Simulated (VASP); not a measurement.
The system is Nb2SnSe.

```
Nb Sn Se
1.0
     4.02979    0.00000    0.00000
     0.00000    2.08797    5.35527
     0.00000   -2.08797    5.35527
Nb Sn Se
2 1 1
Direct
  0.50000 0.58099 0.58099
  0.00000 0.41730 0.41730
  0.00000 0.14206 0.14206
  0.50000 0.85965 0.85965
```

The cell was built by a generator and needn't be a form met in nature.

| Item | Value |
| --- | --- |
| Program | VASP 6.6.1 |
| Task | relaxation of cell and atoms |
| Functional | PBE |
| Potentials or basis | VASP PAW PBE potentials, release 64 (Nb_sv, Sn_d, Se) |
| Cutoff | 520 eV |
| k mesh | 4 × 4 × 4 |
| Occupations | gaussian, width 0.15 eV |
| Spin | no spin polarisation |

At the start: pressure -5.9 GPa; volume 22.53 Å³/atom.

**Question.** Where does the relaxation end?

**Answer.** Over 17 steps the energy falls by 257.8 meV/atom and the volume is 20.22 Å³/atom (-10.2 %); space group Amm2 (No. 38, to 0.05 Å).

The path:
| step | energy change (eV) | largest force (eV/Å) | pressure (GPa) | volume (Å³) |
| --- | --- | --- | --- | --- |
| 1 | 0.0000 | 0.8217 | -5.94 | 90.12 |
| 2 | -0.3237 | 0.9106 | 5.38 | 79.54 |
| 3 | -0.3398 | 0.9493 | 4.10 | 80.58 |
| 4 | -0.5512 | 0.5251 | 2.12 | 79.96 |
| 5 | -0.5673 | 0.6388 | 2.00 | 79.82 |
| 6 | -0.7177 | 0.8971 | -2.87 | 82.31 |
| 7 | -0.7457 | 1.0023 | -3.82 | 82.88 |
| 8 | -0.8674 | 1.0085 | -1.32 | 81.02 |
| 9 | -0.8827 | 0.9795 | -0.57 | 80.57 |
| 10 | -0.8769 | 0.9744 | 1.18 | 79.66 |
| 11 | -0.8868 | 0.9825 | 0.05 | 80.30 |
| 12 | -0.9421 | 0.7021 | 0.69 | 79.90 |
| 13 | -0.9793 | 0.5193 | 2.14 | 79.39 |
| 14 | -1.0187 | 0.2541 | -0.98 | 81.38 |
| 15 | -1.0195 | 0.2609 | -1.13 | 81.48 |
| 16 | -1.0304 | 0.0982 | 0.00 | 80.98 |
| 17 | -1.0310 | 0.0773 | 0.23 | 80.89 |

Final structure:
```
Nb Sn Se
1.0
     4.57081    0.00000    0.00000
     0.00000    1.71273    5.16612
     0.00000   -1.71273    5.16612
Nb Sn Se
2 1 1
Direct
  0.50000 0.57526 0.57526
  0.00000 0.41465 0.41465
  0.00000 0.13602 0.13602
  0.50000 0.87407 0.87407
```

Caveat: the k mesh is coarse (spacing up to 0.40 Å⁻¹), so the values aren't converged; the relaxation stopped at a loose force limit of 0.08 eV/Å, so its end isn't a converged minimum.

Cost: the PBE cell relaxation behind this (4 atoms in its input) needed 12 min on one MPI rank of Intel Xeon Platinum 8175M (Skylake/Cascade Lake). Launch command: `mpirun -np 1 vasp_std > vasp.out`. The host was shared, so the time is rough.
